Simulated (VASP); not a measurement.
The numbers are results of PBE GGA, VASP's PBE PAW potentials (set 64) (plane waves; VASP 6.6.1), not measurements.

VASP ran on this input.

**KPOINTS**
```
Automatic
0
G
7 7 11
0 0 0
```

**POSCAR**
```
MnO2
1.0
  4.3406726632   0.0000000000   0.0000000000
  0.0000000000   4.3406726632   0.0000000000
  0.0000000000   0.0000000000   2.8162699113
Mn O
2 4
direct
  0.0000000000   0.0000000000   0.0000000000
  0.5000000000   0.5000000000   0.5000000000
  0.3042553648   0.3042553648   0.0000000000
  0.8042553648   0.1957446352   0.5000000000
  0.1957446352   0.8042553648   0.5000000000
  0.6957446352   0.6957446352   1.0000000000
```

**INCAR**
```
SYSTEM  =  MnO2
PREC  =  Accurate; ENCUT  =  520; LREAL  =  .False.
LASPH  =  .True.
EDIFF  =  1E-7; NELM  =  100; ALGO  =  Normal
LMAXMIX  =  4
ISMEAR  =  1; SIGMA  =  0.1
GGA  =  PE
MAGMOM  =  2.5 -2.5 -0.0 0.0 0.0 -0.0
ISPIN  =  2
IBRION  =  2; NSW  =  30; ISIF  =  4
EDIFFG  =  -0.01
LWAVE  =  .False.; LCHARG  =  .False.; LORBIT  =  10
```

POTCAR, in this order: Mn_pv O (PBE.64 set). Program: vasp_std.

The resulting files:

### OSZICAR
```
       N       E                     dE             d eps       ncg     rms          rms(c)
DAV:   1     0.656629341269E+03    0.65663E+03   -0.28695E+04  7336   0.204E+03
DAV:   2     0.200005515799E+02   -0.63663E+03   -0.59908E+03  7734   0.577E+02
DAV:   3    -0.604189833978E+02   -0.80420E+02   -0.78581E+02  8916   0.195E+02
DAV:   4    -0.634582195286E+02   -0.30392E+01   -0.27944E+01  8360   0.336E+01
DAV:   5    -0.635129304586E+02   -0.54711E-01   -0.54594E-01  7510   0.512E+00    0.474E+01
DAV:   6    -0.572912004739E+02    0.62217E+01   -0.16460E+02  9092   0.121E+02    0.502E+01
DAV:   7    -0.500834607309E+02    0.72077E+01   -0.11411E+02  9228   0.122E+02    0.213E+01
DAV:   8    -0.480461241335E+02    0.20373E+01   -0.83936E+00  7542   0.296E+01    0.814E+00
DAV:   9    -0.477384220901E+02    0.30770E+00   -0.18557E+00  9518   0.141E+01    0.300E+00
DAV:  10    -0.477535266958E+02   -0.15105E-01   -0.18856E-01  7646   0.364E+00    0.163E+00
DAV:  11    -0.477507427636E+02    0.27839E-02   -0.18853E-02  7664   0.142E+00    0.453E-01
DAV:  12    -0.477503694436E+02    0.37332E-03   -0.45473E-03  8840   0.926E-01    0.168E-01
DAV:  13    -0.477503957618E+02   -0.26318E-04   -0.28424E-04  7990   0.147E-01    0.602E-02
DAV:  14    -0.477503876230E+02    0.81387E-05   -0.74766E-05  8340   0.740E-02    0.286E-02
DAV:  15    -0.477503849535E+02    0.26695E-05   -0.38402E-05  7534   0.841E-02    0.164E-02
DAV:  16    -0.477503844035E+02    0.54999E-06   -0.74450E-06  7850   0.374E-02    0.526E-03
DAV:  17    -0.477503845485E+02   -0.14494E-06   -0.11611E-06  9202   0.146E-02    0.200E-03
DAV:  18    -0.477503844001E+02    0.14835E-06   -0.17681E-07  4220   0.397E-03    0.108E-03
DAV:  19    -0.477503843383E+02    0.61797E-07   -0.19379E-08  3618   0.152E-03
   1 F= -.47750384E+02 E0= -.47750562E+02  d E =-.477504E+02  mag=     0.0000
       N       E                     dE             d eps       ncg     rms          rms(c)
DAV:   1    -0.477604863432E+02   -0.10102E-01   -0.65072E+00  7200   0.178E+01    0.142E+00
DAV:   2    -0.477614298179E+02   -0.94347E-03   -0.20029E-01  8302   0.372E+00    0.941E-01
DAV:   3    -0.477559651097E+02    0.54647E-02   -0.17088E-02  9458   0.170E+00    0.601E-01
DAV:   4    -0.477535955848E+02    0.23695E-02   -0.10490E-02  9200   0.116E+00    0.294E-01
DAV:   5    -0.477534778190E+02    0.11777E-03   -0.21650E-03  7710   0.531E-01    0.107E-01
DAV:   6    -0.477534721031E+02    0.57160E-05   -0.12722E-04  7920   0.108E-01    0.658E-02
DAV:   7    -0.477534623060E+02    0.97970E-05   -0.25430E-05  8538   0.435E-02    0.218E-02
DAV:   8    -0.477534633904E+02   -0.10844E-05   -0.82931E-06  8202   0.243E-02    0.755E-03
DAV:   9    -0.477534633390E+02    0.51373E-07   -0.60204E-07  7100   0.931E-03
   2 F= -.47753463E+02 E0= -.47753610E+02  d E =-.307900E-02  mag=     0.0000
       N       E                     dE             d eps       ncg     rms          rms(c)
DAV:   1    -0.477588105359E+02   -0.53471E-02   -0.12080E+00  7200   0.768E+00    0.614E-01
DAV:   2    -0.477591243029E+02   -0.31377E-03   -0.37847E-02  8326   0.164E+00    0.418E-01
DAV:   3    -0.477581411961E+02    0.98311E-03   -0.35024E-03  9680   0.797E-01    0.273E-01
DAV:   4    -0.477575774038E+02    0.56379E-03   -0.20623E-03  8992   0.514E-01    0.113E-01
DAV:   5    -0.477575736678E+02    0.37360E-05   -0.38530E-04  7650   0.200E-01    0.466E-02
DAV:   6    -0.477575726558E+02    0.10120E-05   -0.18779E-05  7960   0.361E-02    0.278E-02
DAV:   7    -0.477575711502E+02    0.15056E-05   -0.57038E-06  8594   0.223E-02    0.903E-03
DAV:   8    -0.477575714335E+02   -0.28335E-06   -0.17724E-06  7824   0.128E-02    0.303E-03
DAV:   9    -0.477575714433E+02   -0.97534E-08   -0.88104E-08  3618   0.343E-03
   3 F= -.47757571E+02 E0= -.47757725E+02  d E =-.718710E-02  mag=    -0.0000
```

File OUTCAR:
```
------------------------ aborting loop because EDIFF is reached ----------------------------------------
  FORCE on cell =-STRESS in cart. coord.  units (eV):
  Direction    XX          YY          ZZ          XY          YZ          ZX
  --------------------------------------------------------------------------------------
  Total        5.2453506      5.2453506      5.2835339      0.0000000      0.0000000      0.0000000
  in kB      158.3786939    158.3786939    159.5316056      0.0000000      0.0000000      0.0000000
  external PRESSURE =     158.7629978 kB  Pullay stress =       0.0000000 kB
  volume of cell :       53.06
      direct lattice vectors                 reciprocal lattice vectors
     4.333261575  0.000000000  0.000000000     0.230773052 -0.000000000  0.000000000
     0.000000000  4.333261575  0.000000000    -0.000000000  0.230773052  0.000000000
     0.000000000  0.000000000  2.825911366     0.000000000  0.000000000  0.353868140
 POSITION                                       TOTAL-FORCE (eV/Angst)
 -----------------------------------------------------------------------------------
      4.33326      0.00000      0.00000         0.000000     -0.000000      0.000000
      2.16663      2.16663      1.41296         0.000000     -0.000000      0.000000
      1.31241      1.31241      0.00000         0.002518      0.002518     -0.000000
      3.47904      0.85423      1.41296         0.002518     -0.002518      0.000000
      0.85423      3.47904      1.41296        -0.002518      0.002518     -0.000000
      3.02086      3.02086      0.00000        -0.002518     -0.002518      0.000000
 -----------------------------------------------------------------------------------
    total drift:                                0.000000     -0.000000     -0.000000
  FREE ENERGIE OF THE ION-ELECTRON SYSTEM (eV)
  ---------------------------------------------------
  free  energy   TOTEN  =       -47.7575714433 eV

  energy  without entropy=      -47.7580306374  energy(sigma->0) =      -47.75772451

 total charge

# of ion       s       p       d       tot
------------------------------------------
    1        0.374   6.509   4.971  11.854
    2        0.374   6.509   4.971  11.854
    3        1.571   3.485   0.000   5.057
    4        1.571   3.485   0.000   5.057
    5        1.571   3.485   0.000   5.057
    6        1.571   3.485   0.000   5.057
--------------------------------------------------
tot          7.032  26.960   9.942  43.934

 magnetization (x)

# of ion       s       p       d       tot
------------------------------------------
    1        0.012   0.020   2.405   2.437
    2       -0.012  -0.020  -2.405  -2.437
    3       -0.001  -0.045   0.000  -0.046
    4        0.001   0.045   0.000   0.046
    5        0.001   0.045   0.000   0.046
    6       -0.001  -0.045   0.000  -0.046
--------------------------------------------------
tot          0.000   0.000   0.000   0.000

 reached required accuracy - stopping structural energy minimisation
```
(Selected blocks of OUTCAR.)

File CONTCAR:
```
MnO2
   1.00000000000000
     4.3332615747967997    0.0000000000000000    0.0000000000000000
     0.0000000000000000    4.3332615747967997    0.0000000000000000
     0.0000000000000000    0.0000000000000000    2.8259113663913573
  Mn              O
     2     4
Direct
     1.0000000000000000    0.0000000000000000    0.0000000000000000
     0.5000000000000000    0.5000000000000000    0.5000000000000000
     0.3028678461949544    0.3028678461949544    0.0000000000000000
     0.8028678461949543    0.1971321538050456    0.5000000000000000
     0.1971321538050456    0.8028678461949543    0.5000000000000000
     0.6971321538050457    0.6971321538050457    0.0000000000000000
```

**OUTCAR**
```
 val. band max:        5.9962682661   @ k =   0.4286   0.2857   0.0000

 cond. band min:       6.0415170122   @ k =   0.4286   0.2857   0.0000


 Fermi energy:         5.9986717601

 spin component 1

 k-point     1 :       0.0000    0.0000    0.0000
  band No.  band energies     occupation
      1     -44.6123      1.00000
      2     -44.5197      1.00000
      3     -44.4546      1.00000
      4     -41.8561      1.00000
      5     -41.8291      1.00000
      6     -41.8140      1.00000
      7     -14.3322      1.00000
      8     -12.3227      1.00000
      9     -11.9609      1.00000
     10     -11.8660      1.00000
     11      -2.1520      1.00000
     12      -1.3097      1.00000
     13      -0.7720      1.00000
     14       0.0748      1.00000
     15       0.4772      1.00000
     16       1.7656      1.00000
     17       1.8403      1.00000
     18       2.3544      1.00000
     19       3.6200      1.00000
     20       3.7149      1.00000
     21       4.2680      1.00000
     22       4.3927      1.00000
     23       4.7529      1.00000
     24       4.8047      1.00000
     25       5.4566      1.00000
     26       5.7524      1.00137
     27       6.2531     -0.00095
     28       7.2450     -0.00000
     29       7.9831     -0.00000
     30       9.3369      0.00000

 k-point     2 :       0.1429    0.0000    0.0000
  band No.  band energies     occupation
      1     -44.6123      1.00000
      2     -44.5197      1.00000
      3     -44.4546      1.00000
      4     -41.8561      1.00000
      5     -41.8292      1.00000
      6     -41.8140      1.00000
      7     -14.2461      1.00000
      8     -12.4144      1.00000
      9     -11.9809      1.00000
     10     -11.8918      1.00000
     11      -1.9966      1.00000
     12      -1.2330      1.00000
     13      -0.6232      1.00000
     14       0.0800      1.00000
     15       0.5029      1.00000
     16       1.5895      1.00000
...
```

The compound is MnO2 in the rutile structure. This cell is one point of a volume scan, at 0.94 of the reference volume. Symmetry was kept, so distortions that lower it aren't found.
